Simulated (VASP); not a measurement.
A convergence study with VASP on PtS$_{2}$ (atoms displaced from the space group 164 structure): a few settings are varied, all else stays as given below, so the limit is that of these other settings. The cell's lengths are 1 % over those of the tabulated start and one atom is moved, so it is off equilibrium.

```xyz
3
Lattice="1.7877 -3.0964 0.0000 1.7877 3.0964 0.0000 0.0000 0.0000 5.0904" Properties=species:S:1:pos:R:3 pbc="T T T"
Pt     0.0000     0.0000     0.0000
S      1.7877     1.0321     1.1708
S      1.8483    -1.0321     3.9196
```

Calculation: PBE GGA, VASP's PBE PAW potentials (set 64) (plane waves; VASP 6.6.1). The last row used: 550 eV cut-off, 6×6×4 Γ-centred mesh, Gaussian smearing of 0.050 eV, potentials Pt S.

```json
[
 {"setting": "ALGO = Normal, EDIFF = 1E-2", "E (eV/atom)": "-5.1191", "pressure (GPa)": "6.06", "largest force (eV/Å)": "0.884", "electronic steps": "9"},
 {"setting": "ALGO = Normal, EDIFF = 1E-3", "E (eV/atom)": "-5.1192", "pressure (GPa)": "5.44", "largest force (eV/Å)": "0.888", "electronic steps": "10"},
 {"setting": "ALGO = Normal, EDIFF = 1E-4", "E (eV/atom)": "-5.1192", "pressure (GPa)": "5.56", "largest force (eV/Å)": "0.885", "electronic steps": "11"},
 {"setting": "ALGO = Normal, EDIFF = 1E-5", "E (eV/atom)": "-5.1192", "pressure (GPa)": "5.51", "largest force (eV/Å)": "0.884", "electronic steps": "12"},
 {"setting": "ALGO = Normal, EDIFF = 1E-6", "E (eV/atom)": "-5.1192", "pressure (GPa)": "5.49", "largest force (eV/Å)": "0.884", "electronic steps": "14"},
 {"setting": "ALGO = Normal, EDIFF = 1E-7", "E (eV/atom)": "-5.1192", "pressure (GPa)": "5.49", "largest force (eV/Å)": "0.884", "electronic steps": "15"},
 {"setting": "ALGO = Normal, EDIFF = 1E-8", "E (eV/atom)": "-5.1192", "pressure (GPa)": "5.49", "largest force (eV/Å)": "0.884", "electronic steps": "16"},
 {"setting": "ALGO = Normal, EDIFF = 1E-9", "E (eV/atom)": "-5.1192", "pressure (GPa)": "5.49", "largest force (eV/Å)": "0.884", "electronic steps": "19"},
 {"setting": "ALGO = Fast, EDIFF = 1E-2", "E (eV/atom)": "-5.1190", "pressure (GPa)": "6.11", "largest force (eV/Å)": "0.889", "electronic steps": "9"},
 {"setting": "ALGO = Fast, EDIFF = 1E-3", "E (eV/atom)": "-5.1192", "pressure (GPa)": "5.12", "largest force (eV/Å)": "0.889", "electronic steps": "10"},
 {"setting": "ALGO = Fast, EDIFF = 1E-4", "E (eV/atom)": "-5.1192", "pressure (GPa)": "5.41", "largest force (eV/Å)": "0.879", "electronic steps": "12"},
 {"setting": "ALGO = Fast, EDIFF = 1E-5", "E (eV/atom)": "-5.1192", "pressure (GPa)": "5.51", "largest force (eV/Å)": "0.882", "electronic steps": "13"},
 {"setting": "ALGO = Fast, EDIFF = 1E-6", "E (eV/atom)": "-5.1192", "pressure (GPa)": "5.49", "largest force (eV/Å)": "0.884", "electronic steps": "15"},
 {"setting": "ALGO = Fast, EDIFF = 1E-7", "E (eV/atom)": "-5.1192", "pressure (GPa)": "5.50", "largest force (eV/Å)": "0.884", "electronic steps": "17"},
 {"setting": "ALGO = Fast, EDIFF = 1E-8", "E (eV/atom)": "-5.1192", "pressure (GPa)": "5.50", "largest force (eV/Å)": "0.884", "electronic steps": "18"},
 {"setting": "ALGO = Fast, EDIFF = 1E-9", "E (eV/atom)": "-5.1192", "pressure (GPa)": "5.49", "largest force (eV/Å)": "0.884", "electronic steps": "25"},
 {"setting": "ALGO = All, EDIFF = 1E-2", "E (eV/atom)": "-5.1190", "pressure (GPa)": "5.50", "largest force (eV/Å)": "0.893", "electronic steps": "10"},
 {"setting": "ALGO = All, EDIFF = 1E-3", "E (eV/atom)": "-5.1192", "pressure (GPa)": "5.42", "largest force (eV/Å)": "0.887", "electronic steps": "11"},
 {"setting": "ALGO = All, EDIFF = 1E-4", "E (eV/atom)": "-5.1192", "pressure (GPa)": "5.49", "largest force (eV/Å)": "0.888", "electronic steps": "13"},
 {"setting": "ALGO = All, EDIFF = 1E-5", "E (eV/atom)": "-5.1192", "pressure (GPa)": "5.49", "largest force (eV/Å)": "0.882", "electronic steps": "14"},
 {"setting": "ALGO = All, EDIFF = 1E-6", "E (eV/atom)": "-5.1192", "pressure (GPa)": "5.49", "largest force (eV/Å)": "0.884", "electronic steps": "16"},
 {"setting": "ALGO = All, EDIFF = 1E-7", "E (eV/atom)": "-5.1192", "pressure (GPa)": "5.49", "largest force (eV/Å)": "0.883", "electronic steps": "17"},
 {"setting": "ALGO = All, EDIFF = 1E-8", "E (eV/atom)": "-5.1192", "pressure (GPa)": "5.49", "largest force (eV/Å)": "0.883", "electronic steps": "19"},
 {"setting": "ALGO = All, EDIFF = 1E-9", "E (eV/atom)": "-5.1192", "pressure (GPa)": "5.49", "largest force (eV/Å)": "0.883", "electronic steps": "19"}
]
```

Left out are rungs that failed or repeat a setting and relaxations that didn't move; long series are thinned to 24 rows.

The compound is PtS2 in the 1T layered structure. The cell was not relaxed at this level, it is distorted from the ideal structure.
